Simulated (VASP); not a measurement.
OSZICAR of a VASP run on an unphysically dense, hypothetical Ge cell (space group Fd-3m, four atoms per primitive cell, not the diamond structure):

File OSZICAR:
```
       N       E                     dE             d eps       ncg     rms          rms(c)
DAV:   1     0.377160902986E+03    0.37716E+03   -0.20113E+04   812   0.403E+03
DAV:   2     0.576474603881E+02   -0.31951E+03   -0.31493E+03   661   0.591E+02
DAV:   3     0.932026721114E+01   -0.48327E+02   -0.47725E+02   730   0.174E+02
DAV:   4     0.766607558535E+01   -0.16542E+01   -0.16531E+01   722   0.403E+01
DAV:   5     0.764187822678E+01   -0.24197E-01   -0.24195E-01   753   0.481E+00    0.125E+01
DAV:   6     0.900216029125E+01    0.13603E+01   -0.10442E+00   907   0.985E+00    0.731E+00
DAV:   7     0.957683670183E+01    0.57468E+00   -0.13612E+00   860   0.855E+00    0.785E-01
DAV:   8     0.957952625652E+01    0.26896E-02   -0.21981E-01   760   0.524E+00    0.437E-01
DAV:   9     0.957991049629E+01    0.38424E-03   -0.28439E-02   769   0.217E+00    0.414E-01
DAV:  10     0.958118314832E+01    0.12727E-02   -0.28385E-03   963   0.641E-01    0.151E-01
DAV:  11     0.958134777278E+01    0.16462E-03   -0.53171E-04   788   0.273E-01    0.533E-02
DAV:  12     0.958140040833E+01    0.52636E-04   -0.12502E-04   859   0.199E-01    0.148E-02
DAV:  13     0.958139833115E+01   -0.20772E-05   -0.25469E-05   812   0.934E-02    0.110E-02
DAV:  14     0.958139859152E+01    0.26037E-06   -0.35724E-06   584   0.274E-02
   1 F= 0.95813986E+01 E0= 0.95830957E+01  d E =-.339425E-02
```

### Question
Which electronic solver shows in the log?

### Answer
It is blocked Davidson (ALGO = Normal, or the opening steps of other solvers). The INCAR had ALGO = Normal.

### Question
Can the final energy be trusted as converged?

### Answer
Self-consistency was reached, but the energy is not that of real germanium, as the atoms are crowded far too closely. It stopped with EDIFF = 1E-6, NELM = 100 (PBE GGA, plane waves, VASP's PBE PAW potentials (set 64)).

The structure was built from a Ge entry of the Crystallography Open Database, but it can't be ordinary germanium: diamond Ge has two atoms per primitive cell, and this cell has four, with neighbours only 2.00 Å apart and a computed pressure of about 283 GPa. That crowding is why the total energy is positive. The cell was not relaxed at this level. The k-mesh is coarse (spacing up to 0.38 per Å, 2π included), so the numbers may not be converged in it.
